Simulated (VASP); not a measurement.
Level of theory: PBE GGA, VASP's PBE PAW potentials (set 64) (plane waves; VASP).

A VASP calculation is set up with these files.

INCAR:
```
! general
SYSTEM  = AlN
PREC    = Accurate
ENCUT   = 620
LREAL   = .False.   ! projection in real space or not
LASPH   = .True.   ! aspherical one-centre terms

! electronic loop
EDIFF   = 1E-6
NELM    = 100
ALGO    = Normal

! smearing
ISMEAR  = 0   ! Gaussian
SIGMA   = 0.05

! functional
GGA     = PE

! ions
IBRION  = 2   ! conjugate gradients
NSW     = 40   ! most ionic steps
ISIF    = 3   ! ions, shape and volume
EDIFFG  = -0.02   ! ionic stop
PSTRESS = 300   ! kbar

! output
LWAVE   = .False.
LCHARG  = .False.
```

File POSCAR:
```
AlN
1.0
  1.5227936147  -2.6375559022   0.0000000000
  1.5227936147   2.6375559022   0.0000000000
  0.0000000000   0.0000000000   4.8493052669
Al N
2 2
Cartesian
  1.5227936147  -0.8791870591   2.4209221875
  1.5227936147   0.8791870591   4.8455748210
  1.5227936147  -0.8791870591   4.2808176913
  1.5227936147   0.8791870591   1.8561650579
```

**KPOINTS**
```
Automatic mesh
0
gamma
 8 8 5
0 0 0
```

POTCAR, in this order: Al N (PBE.64 set). Program: vasp_std.

Energy and stress use the plane-wave basis of the starting cell.

**Question.** Predict the energy per atom (σ→0), volume per atom.

**Answer.** 
```yaml
energy per atom (σ→0): -7.342 eV/atom
volume_per_atom: 9.40 Å³/atom
```

OSZICAR:
```
...
DAV:   4    -0.293646572288E+02   -0.31744E-06   -0.42253E-06   780   0.211E-02
   6 F= -.22323066E+02 E0= -.22323066E+02  d E =-.306270E-03
       N       E                     dE             d eps       ncg     rms          rms(c)
DAV:   1    -0.293662630943E+02   -0.16062E-02   -0.20980E-02   720   0.135E+00    0.224E-02
DAV:   2    -0.293662780668E+02   -0.14972E-04   -0.28255E-04   844   0.155E-01    0.156E-02
DAV:   3    -0.293662703639E+02    0.77029E-05   -0.95396E-06   872   0.344E-02    0.643E-03
DAV:   4    -0.293662696772E+02    0.68672E-06   -0.54250E-06   660   0.214E-02
   7 F= -.22323135E+02 E0= -.22323135E+02  d E =-.696052E-04
```

The compound is AlN in the wurtzite structure. This run relaxes it under an external pressure of 30 GPa, where wurtzite is only metastable: the stable phase of AlN at such pressures is rocksalt, which is denser. F and E0 in OSZICAR therefore include the pressure–volume term (they are enthalpies of the cell), while the energy per atom in the answer leaves it out. Symmetry was kept, so distortions that lower it aren't found.
